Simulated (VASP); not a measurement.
Consider the following.

```
Ni
1.0
    0.00000     1.75634     1.75634
    1.74755     0.00000     1.75634
    1.74755     1.75634     0.00000
Ni
1
Direct
  0.00000   0.00000   0.00000
```
Starting moments (μB, in the order of the record's atoms Ni): 0.6.

Level of theory: PBE GGA, VASP's PBE PAW potentials (set 64) (plane waves; VASP 6.6.1). Numerical set-up: 480 eV cut-off, 16×16×16 Γ-centred mesh, first-order Methfessel-Paxton smearing of 0.10 eV, potentials Ni.

Estimate the cell moment, energy per atom (σ→0), pressure, band gap (on the k-mesh) with the smallest direct gap where there is one.

```yaml
band gap (on the k-mesh): none (metal, semimetal or under 0.01 eV)
cell_moment: 0.59 μB
energy per atom (σ→0): -527.8 kJ/mol of atoms
pressure: 1.57 GPa
```

Give the moment on each site (PAW-sphere projection).

```json
[
 {"site": "Ni1", "moment (μB)": "0.60"}
]
```

Total energies compare only between runs with the same potentials, cut-off and functional.

The compound is Ni in the fcc structure. This cell was strained or had an atom moved on purpose.
